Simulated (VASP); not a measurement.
# CoGe (P4/mmm) in VASP: a series of runs, part 2 of 2

VASP 6.6.1. The steps go on from the part before.

## 4. Single point, PBEsol, collinear spin, antiferromagnetic start

INCAR

```
PREC = Accurate
ENCUT = 520
EDIFF = 1E-6
ISMEAR = 0
SIGMA = 0.1
LREAL = F
LASPH = T
NELM = 150
ALGO = Normal
ISIF = 2
LWAVE = F
LCHARG = F
ISPIN = 2
MAGMOM = 2 -2 0 0
LORBIT = 11
LMAXMIX = 4
GGA = PS
NBANDS = 35
KPAR = 4
```

KPOINTS

```
regular mesh
0
Gamma
  14 7 14
```

POSCAR

```
CoGe
1.0
    2.8616935883      0.0000000000      0.0000000000
    0.0000000000      5.7233871766      0.0000000000
    0.0000000000      0.0000000000      2.8919107470
Co Ge
2 2
Direct
    1.0000000000      0.0000000000      0.0000000000
    1.0000000000      0.5000000000      0.0000000000
    0.5000000000      0.2500000000      0.5000000000
    0.5000000000      0.7500000000      0.5000000000
```

Potentials or basis: VASP PAW PBE potentials, release 64 (Co, Ge_d).

On the command line:

```
> cat potpaw_PBE.64/Co/POTCAR potpaw_PBE.64/Ge_d/POTCAR > POTCAR
> mpirun -np 4 vasp_std > vasp.out
```

OUTCAR:

```text
PREC = Accurate
   ENCUT = 520
   EDIFF = 1E-6
   ISMEAR = 0
   LREAL = F
   LASPH = T
   NELM = 150
   ISIF = 2
   ISPIN = 2
   LORBIT = 11
   GGA = PS

 ion  position               nearest neighbor table
   1  0.000  0.000  0.000-   3 2.49   4 2.49   3 2.49   4 2.49   3 2.49   4 2.49   3 2.49   4 2.49
                             2 2.86   2 2.86
   2  0.000  0.500  0.000-   3 2.49   4 2.49   3 2.49   4 2.49   3 2.49   4 2.49   3 2.49   4 2.49
                             1 2.86   1 2.86
   3  0.500  0.250  0.500-   1 2.49   2 2.49   1 2.49   2 2.49   1 2.49   2 2.49   1 2.49   2 2.49
                             4 2.86   4 2.86
   4  0.500  0.750  0.500-   1 2.49   2 2.49   1 2.49   2 2.49   1 2.49   2 2.49   1 2.49   2 2.49
                             3 2.86   3 2.86

  LATTYP: Found a simple orthorhombic cell.
 ALAT       =     2.8616935883
 B/A-ratio  =     1.0105591873
 C/A-ratio  =     2.0000000000

  Lattice vectors:
[... 2067 lines left out ...]

------------------------ aborting loop because EDIFF is reached ----------------------------------------

  FORCE on cell =-STRESS in cart. coord.  units (eV):
  Direction    XX          YY          ZZ          XY          YZ          ZX
  --------------------------------------------------------------------------------------
  -------------------------------------------------------------------------------------
  Total        0.0414216      0.5390305      0.1335257      0.0000000      0.0000000      0.0000000
  in kB        1.4011224     18.2331962      4.5166276      0.0000000      0.0000000      0.0000000
  external PRESSURE =       8.0503154 kB  Pullay stress =       0.0000000 kB

 VOLUME and BASIS-vectors are now :
 -----------------------------------------------------------------------------
  energy-cutoff  :      520.00
  volume of cell :       47.37
      direct lattice vectors                 reciprocal lattice vectors
     2.861693588  0.000000000  0.000000000     0.349443422  0.000000000  0.000000000
     0.000000000  5.723387177  0.000000000     0.000000000  0.174721711  0.000000000
     0.000000000  0.000000000  2.891910747     0.000000000  0.000000000  0.345792138

 POSITION                                       TOTAL-FORCE (eV/Angst)
 -----------------------------------------------------------------------------------
      0.00000      0.00000      0.00000        -0.000000     -0.000000      0.000000
      0.00000      2.86169      0.00000        -0.000000     -0.000000      0.000000
      1.43085      1.43085      1.44596         0.000000     -0.000000      0.000000
      1.43085      4.29254      1.44596         0.000000      0.000000      0.000000
 -----------------------------------------------------------------------------------
    total drift:                                0.000000     -0.000000     -0.000000

  FREE ENERGIE OF THE ION-ELECTRON SYSTEM (eV)
  ---------------------------------------------------
  free  energy   TOTEN  =       -25.7443855912 eV

  energy  without entropy=      -25.7183271395  energy(sigma->0) =      -25.73135637

 total charge

# of ion       s       p       d       tot
------------------------------------------
    1        0.398   0.479   7.559   8.437
    2        0.398   0.479   7.559   8.437
    3        1.108   1.223  10.140  12.471
    4        1.108   1.223  10.140  12.471
--------------------------------------------------
tot          3.014   3.404  35.398  41.816

 magnetization (x)

# of ion       s       p       d       tot
------------------------------------------
    1        0.004   0.000   0.347   0.351
    2       -0.004  -0.000  -0.347  -0.351
    3        0.000   0.000   0.000   0.000
    4        0.000   0.000   0.000   0.000
--------------------------------------------------
tot          0.000   0.000   0.000   0.000
```

OSZICAR:

```text
N       E                     dE             d eps       ncg     rms          rms(c)
DAV:   1     0.345159015835E+03    0.34516E+03   -0.19535E+04 44824   0.348E+03
DAV:   2     0.263195504717E+02   -0.31884E+03   -0.29630E+03 35843   0.573E+02
DAV:   3    -0.259329082316E+02   -0.52252E+02   -0.50151E+02 36856   0.166E+02
DAV:   4    -0.280430162458E+02   -0.21101E+01   -0.20993E+01 40439   0.397E+01
DAV:   5    -0.280950094447E+02   -0.51993E-01   -0.51980E-01 49801   0.551E+00    0.180E+01
DAV:   6    -0.329281509634E+02   -0.48331E+01   -0.32129E+01 44754   0.717E+01    0.240E+01
DAV:   7    -0.256951808091E+02    0.72330E+01   -0.17258E+01 39475   0.550E+01    0.274E+00
DAV:   8    -0.257707964078E+02   -0.75616E-01   -0.92910E-01 42317   0.709E+00    0.206E+00
DAV:   9    -0.257460315271E+02    0.24765E-01   -0.14852E-01 42074   0.380E+00    0.469E-01
DAV:  10    -0.257444101207E+02    0.16214E-02   -0.10662E-02 41140   0.108E+00    0.337E-01
DAV:  11    -0.257442078599E+02    0.20226E-03   -0.23646E-03 50505   0.473E-01    0.170E-01
DAV:  12    -0.257443156716E+02   -0.10781E-03   -0.11044E-03 47083   0.356E-01    0.884E-02
DAV:  13    -0.257443643628E+02   -0.48691E-04   -0.22667E-04 49200   0.122E-01    0.423E-02
DAV:  14    -0.257443748073E+02   -0.10445E-04   -0.55606E-05 54219   0.756E-02    0.319E-02
DAV:  15    -0.257443781659E+02   -0.33586E-05   -0.16176E-05 45078   0.357E-02    0.226E-02
DAV:  16    -0.257443838179E+02   -0.56520E-05   -0.40485E-05 39492   0.625E-02    0.119E-02
DAV:  17    -0.257443851651E+02   -0.13472E-05   -0.64189E-06 37241   0.187E-02    0.862E-03
DAV:  18    -0.257443855912E+02   -0.42617E-06   -0.69102E-06 22349   0.257E-02
   1 F= -.25744386E+02 E0= -.25731356E+02  d E =-.260585E-01  mag=    -0.0000
```

Run time: 5.9 min. Hardware: 4 MPI ranks of Oxide Virtual Turin-like, shared host; peak memory 0.63 GiB.

What came out:

```
Free energy                                           : -25.7444 eV
Pressure                                              : 0.8 GPa
Band gap on the k mesh                                : zero (filled and empty bands overlap)
Net moment                                            : 0.00 μB per cell
Site moments                                          : Co +0.35, -0.35; Ge +0.00 μB
Valence electrons inside the program's atomic spheres : Co 8.44; Ge 12.47
```

Levels at points of the mesh, in eV from the Fermi level:
Spin up:
```tsv
k point	band 21	band 22	band 23	band 24	band 25	band 26
(0.00, 0.00, 0.00)	-0.98	-0.87	-0.12	2.66	3.01	3.02
(0.50, 0.00, 0.00)	-1.64	-0.94	-0.53	-0.02	0.94	2.42
(0.00, 0.00, 0.50)	-1.58	-0.93	-0.53	-0.09	0.94	2.31
(0.50, 0.00, 0.50)	-0.68	-0.35	-0.13	0.91	2.32	2.52
```
Spin down:
| k point | band 20 | band 21 | band 22 | band 23 | band 24 | band 25 | band 26 | band 27 |
| --- | --- | --- | --- | --- | --- | --- | --- | --- |
| (0.00, 0.00, 0.00) | -1.00 | -0.98 | -0.87 | -0.12 | 2.66 | 3.01 | 3.02 | 7.73 |
| (0.50, 0.00, 0.00) | -1.66 | -1.64 | -0.94 | -0.53 | -0.02 | 0.94 | 2.42 | 7.73 |
| (0.00, 0.00, 0.50) | -1.63 | -1.58 | -0.93 | -0.53 | -0.09 | 0.94 | 2.31 | 7.88 |
| (0.50, 0.00, 0.50) | -1.58 | -0.68 | -0.35 | -0.13 | 0.91 | 2.32 | 2.52 | 2.52 |

Caveat: the antiferromagnetic order is the one typed at the start, and another may lie lower; the PAW data sets were made with another functional, which shifts forces and pressure a little.

## 5. Overview

```csv
spin,fixed moment (μB),cell,k mesh,pressure (GPa),moment (μB)
"collinear, ferromagnetic start",0.38,"a = 2.862, b = 2.862, c = 2.892 Å, 2 atoms, atomic positions A",14 × 14 × 14,0.8,0.38
"collinear, ferromagnetic start",0.75,"a = 2.862, b = 2.862, c = 2.892 Å, 2 atoms, atomic positions A",14 × 14 × 14,2.5,0.75
"collinear, antiferromagnetic start",-,"a = 2.862, b = 5.723, c = 2.892 Å, 4 atoms, atomic positions B",14 × 7 × 14,0.8,0.00
```

Alike in all rows: task single point; level PBEsol; potentials or basis VASP PAW PBE potentials, release 64 (Co, Ge_d); cutoff (eV) 520; smearing gaussian 0.1 eV.

Caveats: the PAW data sets were made with another functional, which shifts forces and pressure a little; the total moment is fixed, so each spin has its own Fermi level and the state may be an excited one (at least some runs); the antiferromagnetic order is the one typed at the start, and another may lie lower (at least some runs).

Absolute energies hang on the potentials; compare differences alone.
